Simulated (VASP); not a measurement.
Computed with PBEsol GGA, VASP's PBE PAW potentials (set 64) (plane waves; VASP).

The input files of a VASP run:

**POSCAR**
```
ZrS2
1
    1.7779469364    -3.0794944481     0.0000000000
    1.7779469364     3.0794944481    -0.0000000000
    0.0000000000     0.0000000000     5.7524509688
Zr S
1 2
Direct
  0.0000000000   0.0000000000   0.0000000000
  0.3333330000   0.6666670000   0.2473376072
  0.6666670000   0.3333330000   0.7526623928
```

### INCAR
```
SYSTEM=ZrS2
PREC=Accurate; ENCUT=520; LREAL=.FALSE.
LASPH=.TRUE.
EDIFF=1E-7; NELM=100; ALGO=Normal
LMAXMIX=4
ISMEAR=0; SIGMA=0.05
GGA=PS
IBRION=2; NSW=30; ISIF=4
EDIFFG=-0.01
LWAVE=.FALSE.; LCHARG=.FALSE.
```

File KPOINTS:
```
Regular mesh
0
gamma
  8 8 5
0 0 0
```

POTCAR, in this order: Zr_sv S (PBE.64 set). Program: vasp_std.

Output

File OUTCAR:
```
 ion  position               nearest neighbor table
   1  0.000  0.000  0.000-   2 2.50   3 2.50   3 2.50   2 2.50   3 2.50   2 2.50
   2  0.333  0.667  0.247-   1 2.50   1 2.50   1 2.50
   3  0.667  0.333  0.753-   1 2.50   1 2.50   1 2.50
  LATTYP: Found a hexagonal cell.
 ALAT       =     3.5558938911
 C/A-ratio  =     1.6177228975
 Subroutine PRICEL returns:
 Original cell was already a primitive cell.
 Subroutine GETGRP returns: Found 12 space group operations
The static configuration has the point symmetry D_3d.
The dynamic configuration has the point symmetry D_3d.
 Subroutine INISYM returns: Found 12 space group operations
 Subroutine IBZKPT returns following result:
 Found     40 irreducible k-points:

 Following reciprocal coordinates:
            Coordinates               Weight
  0.000000  0.000000  0.000000      1.000000
  0.125000 -0.000000  0.000000      6.000000
  0.250000 -0.000000  0.000000      6.000000
  0.375000  0.000000  0.000000      6.000000
  0.500000 -0.000000  0.000000      3.000000
  0.125000  0.125000  0.000000      6.000000
  0.250000  0.125000  0.000000     12.000000
  0.375000  0.125000  0.000000     12.000000
  0.250000  0.250000  0.000000      6.000000
  0.375000  0.250000  0.000000      6.000000
  0.000000  0.000000  0.200000      2.000000
  0.125000 -0.000000  0.200000      6.000000
 -0.000000  0.125000  0.200000      6.000000
  0.250000 -0.000000  0.200000      6.000000
 -0.000000  0.250000  0.200000      6.000000
  0.375000  0.000000  0.200000      6.000000
  0.000000  0.375000  0.200000      6.000000
  0.500000 -0.000000  0.200000      6.000000
  0.125000  0.125000  0.200000     12.000000
  0.250000  0.125000  0.200000     12.000000
 -0.125000  0.375000  0.200000     12.000000
  0.375000  0.125000  0.200000     12.000000
...
```

### OSZICAR
```
       N       E                     dE             d eps       ncg     rms          rms(c)
DAV:   1     0.177647103962E+03    0.17765E+03   -0.12419E+04  1280   0.140E+03
DAV:   2    -0.147290806404E+02   -0.19238E+03   -0.18994E+03  1704   0.322E+02
DAV:   3    -0.240739242268E+02   -0.93448E+01   -0.93312E+01  2296   0.671E+01
DAV:   4    -0.242371953804E+02   -0.16327E+00   -0.16324E+00  1808   0.805E+00
DAV:   5    -0.242413681871E+02   -0.41728E-02   -0.41727E-02  2088   0.103E+00    0.204E+01
DAV:   6    -0.225579217268E+02    0.16834E+01   -0.64603E+00  1560   0.152E+01    0.970E+00
DAV:   7    -0.224737365199E+02    0.84185E-01   -0.72543E-01  1976   0.499E+00    0.357E+00
DAV:   8    -0.224768506993E+02   -0.31142E-02   -0.58360E-02  1768   0.174E+00    0.945E-01
DAV:   9    -0.224761118491E+02    0.73885E-03   -0.79313E-03  1680   0.676E-01    0.365E-01
DAV:  10    -0.224762147354E+02   -0.10289E-03   -0.14835E-03  1760   0.285E-01    0.128E-01
DAV:  11    -0.224761944100E+02    0.20325E-04   -0.11252E-04  1736   0.805E-02    0.439E-02
DAV:  12    -0.224762091751E+02   -0.14765E-04   -0.34592E-05  1576   0.433E-02    0.157E-02
DAV:  13    -0.224762083928E+02    0.78231E-06   -0.22179E-06  1896   0.913E-03    0.690E-03
DAV:  14    -0.224762085048E+02   -0.11204E-06   -0.97824E-07  1760   0.651E-03    0.166E-03
DAV:  15    -0.224762085191E+02   -0.14233E-07   -0.75793E-08  1136   0.189E-03
   1 F= -.22476209E+02 E0= -.22476209E+02  d E =-.224762E+02
       N       E                     dE             d eps       ncg     rms          rms(c)
DAV:   1    -0.225181291465E+02   -0.41921E-01   -0.39871E+00  1280   0.107E+01    0.146E+00
DAV:   2    -0.225227431605E+02   -0.46140E-02   -0.16308E-01  1536   0.255E+00    0.701E-01
DAV:   3    -0.225218526182E+02    0.89054E-03   -0.45156E-03  2072   0.445E-01    0.428E-01
DAV:   4    -0.225216561341E+02    0.19648E-03   -0.20669E-03  1560   0.287E-01    0.610E-02
DAV:   5    -0.225216303772E+02    0.25757E-04   -0.20262E-04  1616   0.937E-02    0.451E-02
DAV:   6    -0.225216261816E+02    0.41956E-05   -0.49318E-05  1560   0.423E-02    0.190E-02
DAV:   7    -0.225216250971E+02    0.10845E-05   -0.81747E-06  1640   0.179E-02    0.576E-03
DAV:   8    -0.225216250592E+02    0.37939E-07   -0.20278E-07  1392   0.338E-03
   2 F= -.22521625E+02 E0= -.22521625E+02  d E =-.454165E-01
       N       E                     dE             d eps       ncg     rms          rms(c)
DAV:   1    -0.225294765545E+02   -0.78515E-02   -0.25685E+00  1280   0.861E+00    0.117E+00
DAV:   2    -0.225328795458E+02   -0.34030E-02   -0.10750E-01  1568   0.205E+00    0.541E-01
DAV:   3    -0.225323275021E+02    0.55204E-03   -0.26865E-03  2080   0.349E-01    0.327E-01
DAV:   4    -0.225321872861E+02    0.14022E-03   -0.14242E-03  1576   0.235E-01    0.478E-02
DAV:   5    -0.225321706768E+02    0.16609E-04   -0.13890E-04  1576   0.776E-02    0.351E-02
DAV:   6    -0.225321675817E+02    0.30951E-05   -0.37806E-05  1624   0.362E-02    0.163E-02
DAV:   7    -0.225321668300E+02    0.75168E-06   -0.59317E-06  1576   0.153E-02    0.477E-03
DAV:   8    -0.225321668045E+02    0.25567E-07   -0.11196E-07  1000   0.270E-03
   3 F= -.22532167E+02 E0= -.22532167E+02  d E =-.559583E-01
       N       E                     dE             d eps       ncg     rms          rms(c)
DAV:   1    -0.225563343717E+02   -0.24168E-01   -0.11098E+00  1280   0.848E+00    0.840E-01
DAV:   2    -0.225401990686E+02    0.16135E-01   -0.72630E-02  1544   0.179E+00    0.445E-01
DAV:   3    -0.225378720275E+02    0.23270E-02   -0.54619E-03  1760   0.521E-01    0.177E-01
DAV:   4    -0.225372280857E+02    0.64394E-03   -0.14121E-03  1712   0.284E-01    0.591E-02
DAV:   5    -0.225372026633E+02    0.25422E-04   -0.15690E-04  1640   0.851E-02    0.254E-02
DAV:   6    -0.225372032561E+02   -0.59283E-06   -0.15285E-05  1648   0.251E-02    0.120E-02
DAV:   7    -0.225372038582E+02   -0.60205E-06   -0.30688E-06  1648   0.116E-02    0.343E-03
DAV:   8    -0.225372039749E+02   -0.11673E-06   -0.17359E-07  1232   0.339E-03    0.175E-03
DAV:   9    -0.225372040024E+02   -0.27469E-07   -0.92482E-08   800   0.184E-03
   4 F= -.22537204E+02 E0= -.22537204E+02  d E =-.503720E-02
       N       E                     dE             d eps       ncg     rms          rms(c)
DAV:   1    -0.225423484125E+02   -0.51444E-02   -0.26447E-01  1280   0.414E+00    0.412E-01
DAV:   2    -0.225385275994E+02    0.38208E-02   -0.17254E-02  1544   0.869E-01    0.217E-01
DAV:   3    -0.225379724980E+02    0.55510E-03   -0.12832E-03  1784   0.254E-01    0.866E-02
DAV:   4    -0.225378183989E+02    0.15410E-03   -0.34240E-04  1712   0.140E-01    0.282E-02
DAV:   5    -0.225378128091E+02    0.55898E-05   -0.36811E-05  1656   0.410E-02    0.124E-02
DAV:   6    -0.225378129789E+02   -0.16979E-06   -0.35347E-06  1648   0.122E-02    0.583E-03
DAV:   7    -0.225378131090E+02   -0.13008E-06   -0.75287E-07  1576   0.574E-03    0.166E-03
DAV:   8    -0.225378131413E+02   -0.32261E-07   -0.37000E-08   808   0.164E-03
   5 F= -.22537813E+02 E0= -.22537813E+02  d E =-.564634E-02
       N       E                     dE             d eps       ncg     rms          rms(c)
DAV:   1    -0.225378301754E+02   -0.17066E-04   -0.98991E-04  1280   0.253E-01    0.252E-02
DAV:   2    -0.225378158460E+02    0.14329E-04   -0.65107E-05  1552   0.534E-02    0.134E-02
DAV:   3    -0.225378137056E+02    0.21404E-05   -0.47912E-06  1776   0.155E-02    0.533E-03
DAV:   4    -0.225378130905E+02    0.61514E-06   -0.13172E-06  1712   0.858E-03    0.170E-03
DAV:   5    -0.225378130850E+02    0.55236E-08   -0.12710E-07   984   0.249E-03
   6 F= -.22537813E+02 E0= -.22537813E+02  d E =-.564628E-02
       N       E                     dE             d eps       ncg     rms          rms(c)
DAV:   1    -0.225378206010E+02   -0.75105E-05   -0.11274E-03  1280   0.181E-01    0.260E-02
DAV:   2    -0.225378224390E+02   -0.18380E-05   -0.47983E-05  1520   0.432E-02    0.115E-02
DAV:   3    -0.225378222815E+02    0.15747E-06   -0.11450E-06  2096   0.723E-03    0.705E-03
DAV:   4    -0.225378223167E+02   -0.35183E-07   -0.80294E-07  1472   0.548E-03
   7 F= -.22537822E+02 E0= -.22537822E+02  d E =-.923175E-05
```

OUTCAR:
```
------------------------ aborting loop because EDIFF is reached ----------------------------------------
  FORCE on cell =-STRESS in cart. coord.  units (eV):
  Direction    XX          YY          ZZ          XY          YZ          ZX
  --------------------------------------------------------------------------------------
  Total        0.6940992      0.6940992      0.6990035      0.0000000     -0.0000000     -0.0000000
  in kB       17.6543203     17.6543206     17.7790602      0.0000000     -0.0000000     -0.0000000
  external PRESSURE =      17.6959004 kB  Pullay stress =       0.0000000 kB
  volume of cell :       62.99
      direct lattice vectors                 reciprocal lattice vectors
     1.798132573 -3.114457003 -0.000000000     0.278066260 -0.160541629  0.000000000
     1.798132573  3.114457003  0.000000000     0.278066260  0.160541629 -0.000000000
    -0.000000000  0.000000000  5.624023133     0.000000000 -0.000000000  0.177808657
 POSITION                                       TOTAL-FORCE (eV/Angst)
 -----------------------------------------------------------------------------------
      0.00000     -0.00000     -0.00000         0.000000     -0.000000     -0.000000
      1.79813      1.03815      1.46261        -0.000000     -0.000000     -0.002503
      1.79813     -1.03815      4.16142         0.000000      0.000000      0.002503
 -----------------------------------------------------------------------------------
    total drift:                                0.000000     -0.000000      0.000000
  FREE ENERGIE OF THE ION-ELECTRON SYSTEM (eV)
  ---------------------------------------------------
  free  energy   TOTEN  =       -22.5378223167 eV

  energy  without entropy=      -22.5378223167  energy(sigma->0) =      -22.53782232

 reached required accuracy - stopping structural energy minimisation
```
(Selected blocks of OUTCAR.)

File CONTCAR:
```
ZrS2
   1.00000000000000
     1.7981325730449262   -3.1144570027002145   -0.0000000000000000
     1.7981325730449262    3.1144570027002145    0.0000000000000000
    -0.0000000000000000    0.0000000000000000    5.6240231330645454
  Zr              S
     1     2
Direct
     0.0000000000000000    0.0000000000000000    0.0000000000000000
     0.3333330000000032    0.6666669999999968    0.2600643441768768
     0.6666669999999968    0.3333330000000032    0.7399356558231233
```

Without a dispersion term in the relaxation, distances and binding between the weakly bound layers, chains or molecules are unreliable, and so is what depends on them.

The compound is ZrS2 in the 1T layered structure. This cell is one point of a volume scan, at 0.94 of the reference volume. Symmetry was kept, so distortions that lower it aren't found.
